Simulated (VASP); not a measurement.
Calculation: PBE GGA with D3 dispersion (Becke-Johnson damping), VASP's PBE PAW potentials (set 64) (plane waves; VASP).

A VASP calculation is set up with these files.

File POSCAR:
```
NbN
1
    0.0000000000     2.1906755536     2.1906755536
    2.1906755536    -0.0000000000     2.1906755536
    2.1906755536     2.1906755536     0.0000000000
Nb N
1 1
Direct
  0.5000000000   0.5000000000   0.5000000000
  0.0000000000   0.0000000000   0.0000000000
```

### KPOINTS
```
Automatic
0
Gamma
16 16 16
0 0 0
```

**INCAR**
```
# general
SYSTEM   =  NbN
PREC     =  Accurate
ENCUT    =  520
LREAL    =  .False.
LASPH    =  .True.

# electronic loop
EDIFF    =  1E-7
NELM     =  100
ALGO     =  Normal
LMAXMIX  =  4

# smearing
ISMEAR   =  -5

# functional
GGA      =  PE
IVDW     =  12

# ions
ISIF     =  2

# output
LWAVE    =  .False.
LCHARG   =  .True.
LORBIT   =  11
NEDOS    =  601
```

POTCAR, in this order: Nb_sv N (PBE.64 set). Program: vasp_std.

Question: Estimate the energy per atom (σ→0), dispersion energy, band gap (on the k-mesh).

Answer: 
```
Property                                                     Value
------------------------  ----------------------------------------
energy per atom (σ→0)                              -10.774 eV/atom
dispersion energy                                        -1.027 eV
band gap (on the k-mesh)  none (metal, semimetal or under 0.01 eV)
```

OSZICAR:
```
...
DAV:  10    -0.205218644977E+02   -0.21294E-03   -0.23842E-03  5712   0.616E-01    0.168E-01
DAV:  11    -0.205217674905E+02    0.97007E-04   -0.71464E-04  4780   0.264E-01    0.365E-02
DAV:  12    -0.205217646088E+02    0.28817E-05   -0.40220E-05  5099   0.797E-02    0.743E-03
DAV:  13    -0.205217649594E+02   -0.35052E-06   -0.26159E-06  5985   0.210E-02    0.797E-03
DAV:  14    -0.205217655210E+02   -0.56164E-06   -0.30133E-07  4253   0.808E-03    0.188E-03
DAV:  15    -0.205217653920E+02    0.12902E-06   -0.31756E-08  2395   0.306E-03    0.430E-04
DAV:  16    -0.205217653480E+02    0.44017E-07   -0.52959E-09  2215   0.928E-04
   1 F= -.21548902E+02 E0= -.21548902E+02  d E =0.000000E+00
```

The structure comes from a measured NbN entry (Fm-3m) of the Crystallography Open Database, whose conditions weren't checked. It was relaxed first. VASP warned that the highest band is occupied, so more bands are needed.
